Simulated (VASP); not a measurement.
VASP runs on RuSe (a trial cell in the CsCl structure, space group Pm-3m) share one base input (PBE GGA, plane waves, VASP's PBE PAW potentials (set 64)) and change the settings named in each case.

**KPOINTS**
```
Automatic mesh
0
Gamma
8 8 8
0 0 0
```

**INCAR**
```
SYSTEM  =  RuSe
PREC  =  Accurate; ENCUT  =  400; LREAL  =  F
LASPH  =  T
EDIFF  =  1E-6; NELM  =  100; ALGO  =  Normal
LMAXMIX  =  4
ISMEAR  =  0; SIGMA  =  0.05
GGA  =  PE
ISIF  =  2
LWAVE  =  F; LCHARG  =  F
```

**POSCAR**
```
RuSe
1
    2.9937560000     0.0000000000     0.0000000000
    0.0000000000     2.9937560000     0.0000000000
    0.0000000000     0.0000000000     2.9937560000
Ru Se
1 1
Direct
  0.0000000000   0.0000000000   0.0000000000
  0.5000000000   0.5000000000   0.5000000000
```

POTCAR, in this order: Ru_pv Se (PBE.64 set). Program: vasp_std.

```json
[
 {"change": "base run", "E(σ→0) (eV/atom)": "-5.9117", "−TS (eV)": "-0.0028"},
 {"change": "NELECT = 19.5", "E(σ→0) (eV/atom)": "-9.0316", "−TS (eV)": "-0.0030"},
 {"change": "NELECT = 19.9", "E(σ→0) (eV/atom)": "…", "−TS (eV)": "-0.0027"},
 {"change": "NELECT = 19.98", "E(σ→0) (eV/atom)": "-6.0387", "−TS (eV)": "-0.0029"},
 {"change": "NELECT = 20.02", "E(σ→0) (eV/atom)": "…", "−TS (eV)": "-0.0027"},
 {"change": "NELECT = 20.1", "E(σ→0) (eV/atom)": "-5.2744", "−TS (eV)": "-0.0026"},
 {"change": "NELECT = 20.5", "E(σ→0) (eV/atom)": "-2.6867", "−TS (eV)": "-0.0029"}
]
```

Some entries are withheld; supply them.

- NELECT = 19.9, E(σ→0) (eV/atom): -6.5458
- NELECT = 20.02, E(σ→0) (eV/atom): -5.7846

Charged cells carry a uniform compensating background. Their energies depend on the code's zero of the electrostatic potential, so the fall in energy as electrons are removed doesn't mean that the charged crystal is more stable. All runs are without spin polarisation.

Left out are runs that ran out of time, are held back, or changed the cell or the kind of run, fixed moments of cells without a moment, rows past the twelfth, gaps on odd meshes, pressures of charged cells and columns that move by less than the noise.

The structure was generated: RuSe was put into the CsCl type (Pm-3m), which need not be its known phase. The cell was not relaxed at this level.
